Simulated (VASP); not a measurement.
Method: r2SCAN+rVV10, VASP's PBE PAW potentials (set 64) (plane waves; VASP 6.6.1).

A VASP calculation is set up with these files.

### POSCAR
```
HgSe
1.0
  0.0000000000   3.0793929937   3.0793929937
  3.0793929937   0.0000000000   3.0793929937
  3.0793929937   3.0793929937   0.0000000000
Hg Se
1 1
Cartesian
  0.0000000000   0.0000000000   0.0000000000
  1.5396964968   1.5396964968   1.5396964968
```

KPOINTS:
```
Automatic mesh
0
Gamma
9 9 9
0 0 0
```

INCAR:
```
SYSTEM = HgSe
PREC = Accurate
ENCUT = 400
EDIFF = 1E-6
NELM = 100
ALGO = Normal
LREAL = .FALSE.
LASPH = .TRUE.
ISMEAR = 1
SIGMA = 0.1
METAGGA = R2SCAN
LUSE_VDW = .TRUE.
BPARAM = 11.95
CPARAM = 0.0093
LMIXTAU = .TRUE.
LMAXMIX = 6
LWAVE = .FALSE.
LCHARG = .FALSE.
IBRION = 2
ISIF = 3
NSW = 60
EDIFFG = -0.01
```

POTCAR, in this order: Hg Se (PBE.64 set). Program: vasp_std.

What VASP printed:

### OSZICAR
```
       N       E                     dE             d eps       ncg     rms          rms(c)
DAV:   1     0.329956503150E+02    0.32996E+02   -0.75313E+03   942   0.100E+03
DAV:   2    -0.651325053773E+02   -0.98128E+02   -0.93437E+02  1090   0.261E+02
DAV:   3    -0.690723251910E+02   -0.39398E+01   -0.39268E+01  1040   0.532E+01
DAV:   4    -0.690895769307E+02   -0.17252E-01   -0.17250E-01  1015   0.361E+00
DAV:   5    -0.690896663548E+02   -0.89424E-04   -0.89423E-04  1060   0.246E-01    0.744E+00
DAV:   6    -0.635129710718E+02    0.55767E+01   -0.36475E+00   920   0.296E+01    0.967E+00
DAV:   7    -0.636531707078E+02   -0.14020E+00   -0.28697E-01   910   0.643E+00    0.587E+00
DAV:   8    -0.635356175462E+02    0.11755E+00   -0.16953E-01   950   0.391E+00    0.128E+00
DAV:   9    -0.636568878366E+02   -0.12127E+00   -0.73258E-02   920   0.251E+00    0.508E-01
DAV:  10    -0.636500254314E+02    0.68624E-02   -0.57161E-03   955   0.847E-01    0.245E-01
DAV:  11    -0.636551578094E+02   -0.51324E-02   -0.44619E-03   920   0.670E-01    0.115E-01
DAV:  12    -0.636575731674E+02   -0.24154E-02   -0.17018E-03   955   0.349E-01    0.511E-02
DAV:  13    -0.636553306128E+02    0.22426E-02   -0.15457E-03   910   0.378E-01    0.538E-02
DAV:  14    -0.636571334703E+02   -0.18029E-02   -0.29295E-04   910   0.154E-01    0.243E-02
DAV:  15    -0.636575736580E+02   -0.44019E-03   -0.55803E-04   910   0.212E-01    0.906E-03
DAV:  16    -0.636576852078E+02   -0.11155E-03   -0.62839E-05   920   0.753E-02    0.350E-03
DAV:  17    -0.636576952676E+02   -0.10060E-04   -0.33771E-06   990   0.182E-02    0.282E-03
DAV:  18    -0.636576964669E+02   -0.11993E-05   -0.85274E-07   643   0.104E-02    0.142E-03
DAV:  19    -0.636576965481E+02   -0.81237E-07   -0.12476E-07   470   0.343E-03
   1 F= -.63657697E+02 E0= -.63657790E+02  d E =-.636577E+02
```

### OUTCAR
```
------------------------ aborting loop because EDIFF is reached ----------------------------------------
  FORCE on cell =-STRESS in cart. coord.  units (eV):
  Direction    XX          YY          ZZ          XY          YZ          ZX
  --------------------------------------------------------------------------------------
  Total        0.0102399      0.0102399      0.0102399      0.0000000      0.0000000      0.0000000
  in kB        0.2809177      0.2809177      0.2809177      0.0000000      0.0000000      0.0000000
  external PRESSURE =       0.2809177 kB  Pullay stress =       0.0000000 kB
  volume of cell :       58.40
      direct lattice vectors                 reciprocal lattice vectors
     0.000000000  3.079392994  3.079392994    -0.162369662  0.162369662  0.162369662
     3.079392994  0.000000000  3.079392994     0.162369662 -0.162369662  0.162369662
     3.079392994  3.079392994  0.000000000     0.162369662  0.162369662 -0.162369662
 POSITION                                       TOTAL-FORCE (eV/Angst)
 -----------------------------------------------------------------------------------
      0.00000      0.00000      0.00000         0.000000     -0.000000     -0.000000
      1.53970      1.53970      1.53970        -0.000000      0.000000      0.000000
 -----------------------------------------------------------------------------------
    total drift:                               -0.000002     -0.000002     -0.000002
  FREE ENERGIE OF THE ION-ELECTRON SYSTEM (eV)
  ---------------------------------------------------
  free  energy   TOTEN  =       -63.6576965481 eV

  energy  without entropy=      -63.6579765454  energy(sigma->0) =      -63.65778988

 reached required accuracy - stopping structural energy minimisation
```
(Selected blocks of OUTCAR.)

### OUTCAR
```
 val. band max:        0.9698121317   @ k =   0.1111   0.0000   0.0000

 cond. band min:       1.0909138816   @ k =   0.0000   0.0000   0.0000


 Fermi energy:         1.0805818299

 k-point     1 :       0.0000    0.0000    0.0000
  band No.  band energies     occupation
      1     -12.5985      2.00000
      2      -6.0992      2.00000
      3      -6.0992      2.00000
      4      -6.0992      2.00000
      5      -5.3678      2.00000
      6      -5.3678      2.00000
      7       0.3718      2.00000
      8       1.0909      0.82616
      9       1.0909      0.82614
     10       1.0909      0.82614
     11       7.0451      0.00000
     12       7.0451      0.00000
     13       7.0451      0.00000

 k-point     2 :       0.1111    0.0000    0.0000
  band No.  band energies     occupation
      1     -12.5479      2.00000
      2      -6.0753      2.00000
      3      -6.0753      2.00000
      4      -6.0732      2.00000
      5      -5.3694      2.00000
      6      -5.3694      2.00000
      7      -0.5059      2.00000
      8       0.9698      2.06599
      9       0.9698      2.06599
     10       1.7557     -0.00000
     11       6.6686      0.00000
     12       7.2176      0.00000
     13       7.2176      0.00000

 k-point     3 :       0.2222    0.0000    0.0000
  band No.  band energies     occupation
      1     -12.4168      2.00000
      2      -6.0183      2.00000
      3      -6.0183      2.00000
      4      -5.9617      2.00000
      5      -5.3673      2.00000
      6      -5.3673      2.00000
      7      -1.7702      2.00000
      8       0.6815      2.00000
      9       0.6815      2.00000
     10       2.3139     -0.00000
     11       6.6227      0.00000
     12       7.5594      0.00000
     13       7.5594      0.00000

 k-point     4 :       0.3333    0.0000    0.0000
  band No.  band energies     occupation
      1     -12.2623      2.00000
      2      -5.9622      2.00000
      3      -5.9622      2.00000
...
```

Unless said otherwise, spin-orbit coupling is left out, though it shifts the bands of the heavy elements here.

The structure comes from a measured HgSe entry (F-43m) of the Crystallography Open Database, whose conditions weren't checked. It was relaxed first. The start is the result of an earlier pass.
